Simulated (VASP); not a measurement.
Level of theory: PBE GGA, VASP's PBE PAW potentials (set 64) (plane waves; VASP).

The input files of a VASP run:

**INCAR**
```
! general
SYSTEM   =  Al35N35O
PREC     =  Normal
ENCUT    =  400
LREAL    =  Auto
LASPH    =  .TRUE.
ISYM     =  0
NELECT   =  288.0

! electronic loop
EDIFF    =  1E-5
NELM     =  100
NELMIN   =  4
ALGO     =  Fast

! smearing
ISMEAR   =  0
SIGMA    =  0.05

! functional
GGA      =  PE

! spin
ISPIN    =  2
MAGMOM   =  71*0.0282
NUPDOWN  =  2

! ions
IBRION   =  2
NSW      =  70
ISIF     =  2
EDIFFG   =  -0.03

! output
LWAVE    =  .TRUE.
LCHARG   =  .FALSE.
LORBIT   =  10
```

File POSCAR:
```
Al35N35O
1
    4.6932676572    -8.1289780179     0.0000000000
    4.6932676572     8.1289780179     0.0000000000
    0.0000000000     0.0000000000    10.0192026156
Al N O
35 35 1
Direct
  0.2233250000   0.1180130000   0.2537070000
  0.1111110000   0.2222220000   0.0000000000
  0.2237040000   0.1152220000   0.7512020000
  0.1116240000   0.2201250000   0.5047580000
  0.2222220000   0.4444440000   0.2500000000
  0.1111110000   0.5555560000   0.0000000000
  0.2222220000   0.4444440000   0.7500000000
  0.1111110000   0.5555560000   0.5000000000
  0.2222220000   0.7777780000   0.2500000000
  0.1111110000   0.8888890000   0.0000000000
  0.2222220000   0.7777780000   0.7500000000
  0.1111110000   0.8888890000   0.5000000000
  0.5540720000   0.1084440000   0.2532410000
  0.4444440000   0.2222220000   0.0000000000
  0.5548210000   0.1117090000   0.7532020000
  0.5564810000   0.4491650000   0.2479780000
  0.4444440000   0.5555560000   0.0000000000
  0.5605410000   0.4461640000   0.7515750000
  0.4481260000   0.5621030000   0.4959400000
  0.5555560000   0.7777780000   0.2500000000
  0.4444440000   0.8888890000   0.0000000000
  0.5555560000   0.7777780000   0.7500000000
  0.4444440000   0.8888890000   0.5000000000
  0.8888890000   0.1111110000   0.2500000000
  0.7777780000   0.2222220000   0.0000000000
  0.8888890000   0.1111110000   0.7500000000
  0.7766330000   0.2240490000   0.5043290000
  0.8888890000   0.4444440000   0.2500000000
  0.7777780000   0.5555560000   0.0000000000
  0.8888890000   0.4444440000   0.7500000000
  0.7779360000   0.5582310000   0.5036490000
  0.8888890000   0.7777780000   0.2500000000
  0.7777780000   0.8888890000   0.0000000000
  0.8888890000   0.7777780000   0.7500000000
  0.7777780000   0.8888890000   0.5000000000
  0.2220810000   0.1097610000   0.4412280000
  0.1111110000   0.2222220000   0.1910000000
  0.2222220000   0.1111110000   0.9410000000
  0.1111110000   0.2222220000   0.6910000000
  0.2222220000   0.4444440000   0.4410000000
  0.1111110000   0.5555560000   0.1910000000
  0.2222220000   0.4444440000   0.9410000000
  0.1111110000   0.5555560000   0.6910000000
  0.2222220000   0.7777780000   0.4410000000
  0.1111110000   0.8888890000   0.1910000000
  0.2222220000   0.7777780000   0.9410000000
  0.1111110000   0.8888890000   0.6910000000
  0.5577280000   0.1160140000   0.4446770000
  0.4425120000   0.2177970000   0.1907570000
  0.5555560000   0.1111110000   0.9410000000
  0.4402600000   0.2195200000   0.6916250000
  0.4444440000   0.5555560000   0.1910000000
  0.5555560000   0.4444440000   0.9410000000
  0.4444440000   0.5555560000   0.6910000000
  0.5555560000   0.7777780000   0.4410000000
  0.4444440000   0.8888890000   0.1910000000
  0.5555560000   0.7777780000   0.9410000000
  0.4444440000   0.8888890000   0.6910000000
  0.8888890000   0.1111110000   0.4410000000
  0.7777780000   0.2222220000   0.1910000000
  0.8888890000   0.1111110000   0.9410000000
  0.7777780000   0.2222220000   0.6910000000
  0.8888890000   0.4444440000   0.4410000000
  0.7777780000   0.5555560000   0.1910000000
  0.8888890000   0.4444440000   0.9410000000
  0.7777780000   0.5555560000   0.6910000000
  0.8888890000   0.7777780000   0.4410000000
  0.7777780000   0.8888890000   0.1910000000
  0.8888890000   0.7777780000   0.9410000000
  0.7777780000   0.8888890000   0.6910000000
  0.5586360000   0.4475500000   0.4459910000
```

**KPOINTS**
```
Automatic mesh
0
Gamma
1 1 1
0 0 0
```

POTCAR, in this order: Al N O (PBE.64 set). Program: vasp_gam.

The run wrote:

**OSZICAR**
```
...
RMM:   5    -0.505517513060E+03    0.89515E-04   -0.34440E-04   758   0.373E-02    0.708E-02
RMM:   6    -0.505517492593E+03    0.20467E-04   -0.18066E-04   696   0.244E-02    0.551E-02
RMM:   7    -0.505517487778E+03    0.48147E-05   -0.53358E-05   552   0.150E-02
  12 F= -.50551749E+03 E0= -.50551719E+03  d E =-.653371E-02  mag=     2.0000
       N       E                     dE             d eps       ncg     rms          rms(c)
DAV:   1    -0.505517488243E+03    0.43504E-05   -0.72378E-03   848   0.207E-01    0.197E-02
RMM:   2    -0.505517498269E+03   -0.10026E-04   -0.14815E-04   707   0.259E-02    0.259E-02
RMM:   3    -0.505517498071E+03    0.19765E-06   -0.19657E-05   461   0.952E-03    0.114E-02
RMM:   4    -0.505517497368E+03    0.70357E-06   -0.62882E-06   437   0.465E-03
  13 F= -.50551750E+03 E0= -.50551722E+03  d E =-.654330E-02  mag=     2.0000
       N       E                     dE             d eps       ncg     rms          rms(c)
DAV:   1    -0.505519632435E+03   -0.21344E-02   -0.19539E+00   736   0.309E+00    0.217E-01
RMM:   2    -0.505522046888E+03   -0.24145E-02   -0.31284E-02   728   0.351E-01    0.128E-01
RMM:   3    -0.505522120852E+03   -0.73964E-04   -0.38448E-03   739   0.122E-01    0.835E-02
RMM:   4    -0.505522020199E+03    0.10065E-03   -0.87461E-04   729   0.591E-02    0.106E-01
RMM:   5    -0.505521966738E+03    0.53461E-04   -0.22308E-04   704   0.280E-02    0.371E-02
RMM:   6    -0.505521964271E+03    0.24674E-05   -0.11947E-04   663   0.201E-02    0.443E-02
RMM:   7    -0.505521957676E+03    0.65946E-05   -0.34967E-05   516   0.113E-02
  14 F= -.50552196E+03 E0= -.50552172E+03  d E =-.446031E-02  mag=     2.0000
       N       E                     dE             d eps       ncg     rms          rms(c)
DAV:   1    -0.505521926083E+03    0.38188E-04   -0.25655E-01   740   0.112E+00    0.821E-02
RMM:   2    -0.505522250784E+03   -0.32470E-03   -0.42002E-03   728   0.129E-01    0.555E-02
RMM:   3    -0.505522267718E+03   -0.16934E-04   -0.52666E-04   736   0.451E-02    0.337E-02
RMM:   4    -0.505522252881E+03    0.14837E-04   -0.11546E-04   666   0.214E-02    0.409E-02
RMM:   5    -0.505522244196E+03    0.86845E-05   -0.41628E-05   515   0.116E-02
  15 F= -.50552224E+03 E0= -.50552202E+03  d E =-.474683E-02  mag=     2.0000
       N       E                     dE             d eps       ncg     rms          rms(c)
DAV:   1    -0.505523205547E+03   -0.95267E-03   -0.17407E+00   728   0.283E+00    0.207E-01
RMM:   2    -0.505525231153E+03   -0.20256E-02   -0.26925E-02   728   0.320E-01    0.146E-01
RMM:   3    -0.505525416398E+03   -0.18524E-03   -0.38115E-03   739   0.112E-01    0.929E-02
RMM:   4    -0.505525314802E+03    0.10160E-03   -0.86474E-04   732   0.548E-02    0.125E-01
RMM:   5    -0.505525217293E+03    0.97509E-04   -0.28805E-04   709   0.301E-02    0.474E-02
RMM:   6    -0.505525203246E+03    0.14047E-04   -0.15369E-04   694   0.222E-02    0.300E-02
RMM:   7    -0.505525201363E+03    0.18834E-05   -0.31243E-05   492   0.105E-02
  16 F= -.50552520E+03 E0= -.50552500E+03  d E =-.295717E-02  mag=     2.0000
       N       E                     dE             d eps       ncg     rms          rms(c)
DAV:   1    -0.505525150868E+03    0.52378E-04   -0.12467E-01   784   0.760E-01    0.563E-02
RMM:   2    -0.505525304080E+03   -0.15321E-03   -0.19836E-03   728   0.873E-02    0.420E-02
RMM:   3    -0.505525317978E+03   -0.13898E-04   -0.28087E-04   707   0.306E-02    0.258E-02
RMM:   4    -0.505525309206E+03    0.87716E-05   -0.57963E-05   565   0.146E-02
  17 F= -.50552531E+03 E0= -.50552512E+03  d E =-.306501E-02  mag=     2.0000
       N       E                     dE             d eps       ncg     rms          rms(c)
DAV:   1    -0.505525328658E+03   -0.10680E-04   -0.13025E+00   736   0.256E+00    0.182E-01
RMM:   2    -0.505526688020E+03   -0.13594E-02   -0.20094E-02   729   0.288E-01    0.126E-01
RMM:   3    -0.505526767258E+03   -0.79238E-04   -0.28028E-03   736   0.100E-01    0.801E-02
RMM:   4    -0.505526680939E+03    0.86319E-04   -0.77099E-04   732   0.521E-02    0.116E-01
RMM:   5    -0.505526595850E+03    0.85089E-04   -0.21244E-04   705   0.270E-02    0.321E-02
RMM:   6    -0.505526592382E+03    0.34678E-05   -0.99079E-05   659   0.181E-02
  18 F= -.50552659E+03 E0= -.50552645E+03  d E =-.128318E-02  mag=     2.0000
       N       E                     dE             d eps       ncg     rms          rms(c)
DAV:   1    -0.505526600459E+03   -0.46091E-05   -0.21841E-02   840   0.332E-01    0.241E-02
RMM:   2    -0.505526625465E+03   -0.25006E-04   -0.33527E-04   728   0.371E-02    0.134E-02
RMM:   3    -0.505526625011E+03    0.45385E-06   -0.43849E-05   494   0.126E-02    0.108E-02
RMM:   4    -0.505526624021E+03    0.98988E-06   -0.80671E-06   444   0.555E-03
  19 F= -.50552662E+03 E0= -.50552647E+03  d E =-.131482E-02  mag=     2.0000
       N       E                     dE             d eps       ncg     rms          rms(c)
DAV:   1    -0.505527052260E+03   -0.42725E-03   -0.44192E-01   728   0.148E+00    0.102E-01
RMM:   2    -0.505527505285E+03   -0.45303E-03   -0.63998E-03   728   0.160E-01    0.691E-02
RMM:   3    -0.505527547376E+03   -0.42091E-04   -0.93357E-04   734   0.571E-02    0.453E-02
RMM:   4    -0.505527527938E+03    0.19438E-04   -0.23982E-04   717   0.287E-02    0.651E-02
RMM:   5    -0.505527501666E+03    0.26271E-04   -0.62538E-05   562   0.146E-02    0.186E-02
RMM:   6    -0.505527499373E+03    0.22935E-05   -0.34928E-05   522   0.105E-02
  20 F= -.50552750E+03 E0= -.50552734E+03  d E =-.875351E-03  mag=     2.0000
       N       E                     dE             d eps       ncg     rms          rms(c)
DAV:   1    -0.505527501873E+03   -0.20661E-06   -0.29968E-02   768   0.384E-01    0.315E-02
RMM:   2    -0.505527530313E+03   -0.28440E-04   -0.44459E-04   728   0.425E-02    0.225E-02
RMM:   3    -0.505527536124E+03   -0.58102E-05   -0.68506E-05   536   0.155E-02    0.163E-02
RMM:   4    -0.505527535686E+03    0.43758E-06   -0.21596E-05   475   0.799E-03
  21 F= -.50552754E+03 E0= -.50552738E+03  d E =-.911665E-03  mag=     2.0000
       N       E                     dE             d eps       ncg     rms          rms(c)
DAV:   1    -0.505527701589E+03   -0.16547E-03   -0.37805E-01   728   0.137E+00    0.121E-01
RMM:   2    -0.505528043305E+03   -0.34172E-03   -0.59956E-03   728   0.154E-01    0.940E-02
RMM:   3    -0.505528096084E+03   -0.52779E-04   -0.86182E-04   734   0.558E-02    0.546E-02
RMM:   4    -0.505528084631E+03    0.11453E-04   -0.27132E-04   714   0.290E-02    0.831E-02
RMM:   5    -0.505528034662E+03    0.49969E-04   -0.87626E-05   605   0.169E-02    0.179E-02
RMM:   6    -0.505528033673E+03    0.98931E-06   -0.38314E-05   530   0.110E-02
  22 F= -.50552803E+03 E0= -.50552790E+03  d E =-.497987E-03  mag=     2.0000
       N       E                     dE             d eps       ncg     rms          rms(c)
DAV:   1    -0.505528033109E+03    0.15527E-05   -0.18368E-05   552   0.665E-03    0.582E-03
RMM:   2    -0.505528033378E+03   -0.26888E-06   -0.19832E-06   364   0.325E-03    0.341E-03
RMM:   3    -0.505528033610E+03   -0.23146E-06   -0.49551E-07   190   0.169E-03    0.614E-03
RMM:   4    -0.505528033492E+03    0.11772E-06   -0.54332E-08    98   0.136E-03
  23 F= -.50552803E+03 E0= -.50552790E+03  d E =-.497806E-03  mag=     2.0000
       N       E                     dE             d eps       ncg     rms          rms(c)
DAV:   1    -0.505528056220E+03   -0.22610E-04   -0.22381E-01   728   0.108E+00    0.733E-02
RMM:   2    -0.505528292522E+03   -0.23630E-03   -0.34445E-03   728   0.120E-01    0.409E-02
RMM:   3    -0.505528295338E+03   -0.28155E-05   -0.47938E-04   734   0.423E-02    0.279E-02
RMM:   4    -0.505528288829E+03    0.65090E-05   -0.13077E-04   692   0.221E-02    0.459E-02
RMM:   5    -0.505528282580E+03    0.62489E-05   -0.21974E-05   473   0.956E-03
  24 F= -.50552828E+03 E0= -.50552817E+03  d E =-.249088E-03  mag=     2.0000
```

OUTCAR:
```
------------------------ aborting loop because EDIFF is reached ----------------------------------------
  FORCE on cell =-STRESS in cart. coord.  units (eV):
  Direction    XX          YY          ZZ          XY          YZ          ZX
  --------------------------------------------------------------------------------------
  Total       20.1758398     17.3784457     10.4358691      2.6461298     -0.1505007     -0.3115335
  in kB       42.2831932     36.4205991     21.8708055      5.5455841     -0.3154094     -0.6528913
  external PRESSURE =      33.5248659 kB  Pullay stress =       0.0000000 kB
  volume of cell :      764.49
      direct lattice vectors                 reciprocal lattice vectors
     4.693267657 -8.128978018  0.000000000     0.106535582 -0.061508347  0.000000000
     4.693267657  8.128978018  0.000000000     0.106535582  0.061508347  0.000000000
     0.000000000  0.000000000 10.019202616     0.000000000  0.000000000  0.099808342
  FREE ENERGIE OF THE ION-ELECTRON SYSTEM (eV)
  ---------------------------------------------------
  free  energy   TOTEN  =      -505.5282825801 eV

  energy  without entropy=     -505.5280504015  energy(sigma->0) =     -505.52816649

 total charge

# of ion       s       p       d       tot
------------------------------------------
    1        0.366   0.437   0.000   0.802
    2        0.367   0.443   0.000   0.810
    3        0.366   0.444   0.000   0.810
    4        0.370   0.446   0.000   0.816
    5        0.366   0.438   0.000   0.804
    6        0.366   0.435   0.000   0.801
    7        0.366   0.434   0.000   0.800
    8        0.367   0.432   0.000   0.800
    9        0.366   0.438   0.000   0.804
   10        0.367   0.443   0.000   0.810
   11        0.366   0.437   0.000   0.803
   12        0.370   0.445   0.000   0.814
   13        0.366   0.437   0.000   0.802
   14        0.354   0.416   0.000   0.770
   15        0.366   0.444   0.000   0.810
   16        0.362   0.425   0.000   0.787
   17        0.367   0.442   0.000   0.809
   18        0.368   0.449   0.000   0.817
   19        0.365   0.431   0.000   0.796
   20        0.366   0.434   0.000   0.800
   21        0.367   0.443   0.000   0.810
   22        0.366   0.434   0.000   0.800
   23        0.370   0.445   0.000   0.814
   24        0.366   0.434   0.000   0.800
   25        0.367   0.443   0.000   0.810
   26        0.366   0.437   0.000   0.803
   27        0.370   0.446   0.000   0.816
   28        0.366   0.438   0.000   0.804
   29        0.367   0.442   0.000   0.809
   30        0.366   0.434   0.000   0.800
   31        0.365   0.431   0.000   0.796
   32        0.366   0.434   0.000   0.800
   33        0.366   0.434   0.000   0.800
   34        0.366   0.434   0.000   0.800
   35        0.366   0.433   0.000   0.799
   36        1.261   2.495   0.000   3.756
   37        1.238   2.594   0.000   3.832
   38        1.240   2.598   0.000   3.838
   39        1.238   2.592   0.000   3.829
   40        1.240   2.585   0.000   3.826
   41        1.238   2.589   0.000   3.827
   42        1.238   2.586   0.000   3.825
   43        1.239   2.586   0.000   3.825
   44        1.238   2.590   0.000   3.828
   45        1.238   2.594   0.000   3.832
   46        1.238   2.590   0.000   3.828
   47        1.237   2.590   0.000   3.827
   48        1.261   2.497   0.000   3.757
   49        1.238   2.572   0.000   3.809
   50        1.240   2.598   0.000   3.838
   51        1.244   2.589   0.000   3.833
   52        1.238   2.593   0.000   3.831
   53        1.240   2.599   0.000   3.839
   54        1.239   2.585   0.000   3.824
   55        1.240   2.591   0.000   3.831
   56        1.238   2.594   0.000   3.832
   57        1.239   2.592   0.000   3.831
   58        1.238   2.590   0.000   3.827
   59        1.244   2.563   0.000   3.807
   60        1.238   2.594   0.000   3.832
   61        1.238   2.595   0.000   3.833
   62        1.238   2.592   0.000   3.830
   63        1.240   2.585   0.000   3.826
   64        1.239   2.593   0.000   3.831
   65        1.238   2.587   0.000   3.825
   66        1.239   2.585   0.000   3.824
   67        1.240   2.591   0.000   3.831
   68        1.238   2.584   0.000   3.821
   69        1.239   2.592   0.000   3.830
   70        1.238   2.591   0.000   3.829
   71        1.578   3.617   0.000   5.195
--------------------------------------------------
tot         57.801 109.363   0.000 167.164

 magnetization (x)

# of ion       s       p       d       tot
------------------------------------------
    1        0.002  -0.002   0.000   0.000
    2        0.003  -0.000   0.000   0.003
    3        0.003   0.000   0.000   0.003
    4        0.000  -0.001   0.000  -0.001
    5        0.003  -0.000   0.000   0.003
    6        0.003  -0.000   0.000   0.003
    7        0.004  -0.000   0.000   0.004
    8        0.004   0.000   0.000   0.004
    9        0.003  -0.000   0.000   0.003
   10        0.003  -0.000   0.000   0.003
...
```
(Selected blocks of OUTCAR.)

CONTCAR:
```
Al35N35O
   1.00000000000000
     4.6932676571999998   -8.1289780178999997    0.0000000000000000
     4.6932676571999998    8.1289780178999997    0.0000000000000000
     0.0000000000000000    0.0000000000000000   10.0192026155999994
  Al              N               O
    35    35     1
Direct
     0.2234845435240970    0.1119422080385873    0.2481948454488533
     0.1101977531118760    0.2221375418339387    0.0002802285776592
     0.2246696047780804    0.1121425161401435    0.7511525256651548
     0.1140107583918396    0.2237063309401900    0.5021003597502763
     0.2218700150232986    0.4440684054310163    0.2500869369653879
     0.1112062582713614    0.5558683986374351    0.9999216557021059
     0.2231696017780990    0.4445640931332379    0.7497223160907431
     0.1110329282893265    0.5555319418847161    0.5003938027924703
     0.2223384048585054    0.7781161506289240    0.2504796509427037
     0.1101841796371923    0.8881528934499908    0.0004658689417208
     0.2224867847720342    0.7783878520898163    0.7499179300724906
     0.1123012910507753    0.8898133324964621    0.5008838036863070
     0.5550434347001918    0.1119019223030756    0.2480982548483868
     0.4443355774557863    0.2221385754455638    0.9886308586186716
     0.5540984008320589    0.1121563484950542    0.7511205754659215
     0.5551396075592591    0.4436737147177336    0.2465844154436512
     0.4448791927237985    0.5570717302825390    0.0015565759023247
     0.5541269533118620    0.4416498678211640    0.7529570618910669
     0.4452637490813298    0.5560570573339555    0.4998103017725510
     0.5553202017298822    0.7789220895960177    0.2518529244103375
     0.4445458537996839    0.8881273829400852    0.0004165855548385
     0.5556767966321626    0.7777563745997849    0.7495177819446511
     0.4440564216547800    0.8897816961003919    0.5008617733703256
     0.8895604660597523    0.1125011909214309    0.2509714343225714
     0.7785156051413593    0.2221390891255725    0.0002746763925241
     0.8890740342958905    0.1116195870708064    0.7500974242650414
     0.7763140278648181    0.2237011346266633    0.5021390127956328
     0.8887431544190284    0.4440997301981480    0.2500834392135614
     0.7787940739743777    0.5570809897732365    0.0015504210055100
     0.8879367621175815    0.4445627782531219    0.7497209325267125
     0.7774076280363376    0.5561238242844584    0.4998137400630459
     0.8901709021273796    0.7789304969546347    0.2518514779891089
     0.7778199184415037    0.8890765623422545    0.0004053265454012
     0.8886191722211237    0.7777526381130084    0.7494786623200911
     0.7780823832878152    0.8895775976969835    0.4998453320589271
     0.1973942348213086    0.0990322427115743    0.4328024026117621
     0.1106243065573510    0.2238890369332867    0.1901005512261333
     0.2161282601641113    0.1080780118501282    0.9447740733912474
     0.1111092041283612    0.2227144179476351    0.6924615553441119
     0.2240478838750604    0.4450199726553681    0.4416732070892356
     0.1111050161468648    0.5556307632378534    0.1916424238713071
     0.2228858205602618    0.4452638606531993    0.9411063380390698
     0.1109704908528232    0.5553448539290765    0.6914354859019498
     0.2217041868163250    0.7768966452254421    0.4419335397834069
     0.1106409469859785    0.8870211577344788    0.1904145822653340
     0.2220674901683571    0.7775548179559503    0.9409839400618868
     0.1105759769164678    0.8882697050648745    0.6918628169883684
     0.5681927570309303    0.0990286196684007    0.4327880016972317
     0.4451341044800776    0.2237142077359556    0.1878178939030540
     0.5585027188888041    0.1080492825760811    0.9447688232652159
     0.4445135762306863    0.2225642595462036    0.7240345620321531
     0.4439570658118310    0.5563960700014414    0.1927220623934791
     0.5588448998120842    0.4510767645125837    0.9457976935966218
     0.4456963208128181    0.5551241177276490    0.6897326595709731
     0.5551318724267614    0.7767622570076962    0.4428032644266968
     0.4429671940104521    0.8870559062218578    0.1904207319858070
     0.5559324727382801    0.7777590140978924    0.9410800280620741
     0.4443176763088222    0.8883142619319987    0.6918588243814422
     0.8894221910546749    0.1123135049033580    0.4422074309469736
     0.7799165291882274    0.2239435562661591    0.1901002955675390
     0.8886601986695869    0.1107591190730216    0.9411776270791881
     0.7782341281031369    0.2227379783373154    0.6924751362387438
     0.8875576100467745    0.4450335726538150    0.4416574586459183
     0.7789572698885620    0.5563878390584309    0.1927123262162398
     0.8889453897494827    0.4452368230886538    0.9410911667215587
     0.7759238675203844    0.5551103432758102    0.6897191792822019
     0.8881962959463555    0.7767735783694567    0.4427890009346827
     0.7779343011091867    0.8893597564314173    0.1924499335173364
     0.8884202733707354    0.7777947545205218    0.9410686044845790
     0.7779905708350475    0.8894661997294903    0.6912646702171626
     0.5709554570187632    0.4753356836657671    0.4298917949026745
```

At this cut-off the stress carries a Pulay error, which pulls relaxed volumes low. The cell is charged, with a uniform compensating background. The supercell is sampled at Γ alone, which is coarse: total energies, pressure and levels can be off, energies of defects by several tenths of an eV.

The cell is a supercell with a defect, built from AlN (wurtzite): O_N-vac_Al, charge -2. NUPDOWN = 2 holds it in a triplet, which is an excited state: at this charge the defect's acceptor levels can all be filled in pairs, and here the highest filled spin-up level (9.74 eV) lies above the lowest empty spin-down level (6.91 eV). The energy and the relaxed positions are those of this forced state, not of the ground state.
